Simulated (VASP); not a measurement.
Output of a VASP run:

**OSZICAR**
```
...
DAV:   3    -0.339929235096E+02    0.27229E-04   -0.15135E-04   768   0.722E-02    0.368E-02
DAV:   4    -0.339928923126E+02    0.31197E-04   -0.11382E-04   666   0.511E-02    0.825E-03
DAV:   5    -0.339928936161E+02   -0.13035E-05   -0.46687E-06   354   0.128E-02
   5 F= -.33992894E+02 E0= -.33992593E+02  d E =-.122478E-02
       N       E                     dE             d eps       ncg     rms          rms(c)
DAV:   1    -0.339914603470E+02    0.14320E-02   -0.32333E+00   600   0.816E+00    0.150E-01
DAV:   2    -0.339946120652E+02   -0.31517E-02   -0.36953E-02   716   0.127E+00    0.136E-01
DAV:   3    -0.339943660058E+02    0.24606E-03   -0.13057E-03   776   0.212E-01    0.102E-01
DAV:   4    -0.339941002060E+02    0.26580E-03   -0.94040E-04   666   0.145E-01    0.229E-02
DAV:   5    -0.339941031125E+02   -0.29065E-05   -0.34841E-05   600   0.332E-02
   6 F= -.33994103E+02 E0= -.33993864E+02  d E =-.243427E-02
       N       E                     dE             d eps       ncg     rms          rms(c)
DAV:   1    -0.339948035519E+02   -0.70335E-03   -0.17104E-01   600   0.192E+00    0.385E-02
DAV:   2    -0.339949888719E+02   -0.18532E-03   -0.20567E-03   756   0.298E-01    0.341E-02
DAV:   3    -0.339949744805E+02    0.14391E-04   -0.63901E-05   740   0.481E-02    0.237E-02
DAV:   4    -0.339949644915E+02    0.99889E-05   -0.47595E-05   592   0.344E-02
   7 F= -.33994964E+02 E0= -.33994865E+02  d E =-.861379E-03
       N       E                     dE             d eps       ncg     rms          rms(c)
DAV:   1    -0.339951311975E+02   -0.15672E-03   -0.15472E+00   600   0.577E+00    0.115E-01
DAV:   2    -0.339967632715E+02   -0.16321E-02   -0.18607E-02   756   0.897E-01    0.107E-01
DAV:   3    -0.339966275971E+02    0.13567E-03   -0.55668E-04   782   0.147E-01    0.763E-02
DAV:   4    -0.339965009851E+02    0.12661E-03   -0.45207E-04   688   0.107E-01    0.204E-02
DAV:   5    -0.339965048358E+02   -0.38507E-05   -0.16695E-05   422   0.270E-02
   8 F= -.33996505E+02 E0= -.33996759E+02  d E =-.240172E-02
       N       E                     dE             d eps       ncg     rms          rms(c)
DAV:   1    -0.339885314096E+02    0.79696E-02   -0.61925E+00   600   0.115E+01    0.233E-01
DAV:   2    -0.339950655289E+02   -0.65341E-02   -0.76045E-02   762   0.181E+00    0.222E-01
DAV:   3    -0.339945493567E+02    0.51617E-03   -0.22584E-03   760   0.305E-01    0.160E-01
DAV:   4    -0.339939993054E+02    0.55005E-03   -0.18778E-03   684   0.225E-01    0.460E-02
DAV:   5    -0.339940080107E+02   -0.87052E-05   -0.11067E-04   822   0.636E-02    0.199E-02
DAV:   6    -0.339940154506E+02   -0.74399E-05   -0.76689E-06   384   0.181E-02
   9 F= -.33994015E+02 E0= -.33994513E+02  d E =0.876619E-04
       N       E                     dE             d eps       ncg     rms          rms(c)
DAV:   1    -0.339934041446E+02    0.60387E-03   -0.39148E+00   600   0.914E+00    0.179E-01
DAV:   2    -0.339973442023E+02   -0.39401E-02   -0.46444E-02   762   0.143E+00    0.177E-01
DAV:   3    -0.339970276182E+02    0.31658E-03   -0.13520E-03   762   0.237E-01    0.133E-01
DAV:   4    -0.339966278366E+02    0.39978E-03   -0.12101E-03   696   0.189E-01    0.383E-02
DAV:   5    -0.339966314602E+02   -0.36236E-05   -0.11189E-04   764   0.589E-02    0.164E-02
DAV:   6    -0.339966334324E+02   -0.19722E-05   -0.54302E-06   372   0.138E-02
  10 F= -.33996633E+02 E0= -.33996993E+02  d E =-.253032E-02
```

### OUTCAR
```
------------------------ aborting loop because EDIFF is reached ----------------------------------------
  FORCE on cell =-STRESS in cart. coord.  units (eV):
  Direction    XX          YY          ZZ          XY          YZ          ZX
  --------------------------------------------------------------------------------------
  Total       -0.4360131     -0.4360131      0.0653011     -0.0000001      0.0000000      0.0000000
  in kB       -1.7159540     -1.7159541      0.2569963     -0.0000002      0.0000000      0.0000000
  external PRESSURE =      -1.0583039 kB  Pullay stress =       0.0000000 kB
  volume of cell :      407.10
      direct lattice vectors                 reciprocal lattice vectors
     4.282552072  0.000000000  0.000000000     0.233505625  0.134814500  0.000000000
    -2.141275531  3.708799003  0.000000000     0.000000000  0.269629063  0.000000000
     0.000000000  0.000000000 25.631173692     0.000000000  0.000000000  0.039014991
 POSITION                                       TOTAL-FORCE (eV/Angst)
 -----------------------------------------------------------------------------------
      2.14128      1.23627      8.57490        -0.000000      0.000000     -0.005019
     -0.00000      2.47253     11.93109        -0.000000     -0.000000      0.015961
      0.00000      0.00000     10.17205        -0.000000     -0.000000     -0.001575
      0.00000      0.00000     15.45912        -0.000000      0.000000      0.001575
      2.14128      1.23627     13.70008        -0.000000      0.000000     -0.015961
     -0.00000      2.47253     17.05627        -0.000000      0.000000      0.005019
     -0.00000      2.47253      9.30432        -0.000000      0.000000     -0.013383
      0.00000      0.00000     12.81559        -0.000000      0.000000      0.000000
      2.14128      1.23627     16.32685         0.000000     -0.000000      0.013383
 -----------------------------------------------------------------------------------
    total drift:                               -0.000000      0.000000      0.000000
  FREE ENERGIE OF THE ION-ELECTRON SYSTEM (eV)
  ---------------------------------------------------
  free  energy   TOTEN  =       -33.9966334324 eV

  energy  without entropy=      -33.9977122487  energy(sigma->0) =      -33.99699304

 reached required accuracy - stopping structural energy minimisation
```
(Selected blocks of OUTCAR.)

### POSCAR
```
AuAl2(111) slab
1
    4.2825520718    -0.0000000000    -0.0000000000
   -2.1412755312     3.7087990031     0.0000000000
    0.0000000000     0.0000000000    25.6311736921
Al Au
6 3
Direct
  0.6666670000   0.3333330000   0.3294710000
  0.3333330000   0.6666670000   0.4658940000
  0.0000000000   0.0000000000   0.3976830000
  0.0000000000   0.0000000000   0.6023170000
  0.6666670000   0.3333330000   0.5341060000
  0.3333330000   0.6666670000   0.6705290000
  0.3333330000   0.6666670000   0.3635770000
  0.0000000000   0.0000000000   0.5000000000
  0.6666670000   0.3333330000   0.6364230000
```

### Question
Reconstruct the remaining input files.

### Answer
This is not unique; one that fits is the input of the run itself, PBE GGA, plane waves, VASP's PBE PAW potentials (set 64).

### KPOINTS
```
Automatic mesh
0
Gamma
8 8 1
0 0 0
```

### INCAR
```
# general
SYSTEM  = AuAl2(111) slab
PREC    = Normal
ENCUT   = 400   # plane-wave cut-off (eV)
LREAL   = .FALSE.   # projection in real space or not
LASPH   = .TRUE.

# electronic loop
EDIFF   = 1E-5
NELM    = 100   # most electronic steps
NELMIN  = 4
ALGO    = Normal
LMAXMIX = 6

# smearing
ISMEAR  = 1   # Methfessel-Paxton
SIGMA   = 0.1

# functional
GGA     = PE

# ions
IBRION  = 2
NSW     = 50   # most ionic steps
ISIF    = 2
EDIFFG  = -0.03

# output
LWAVE   = .TRUE.
LCHARG  = .FALSE.

# other
LDIPOL  = .TRUE.
IDIPOL  = 3
DIPOL   = 0.5 0.5 0.5
```

POTCAR, in this order: Al Au (PBE.64 set). Program: vasp_std.

The cell is a thin slab with vacuum, built from AuAl2 (fluorite): (111) face.
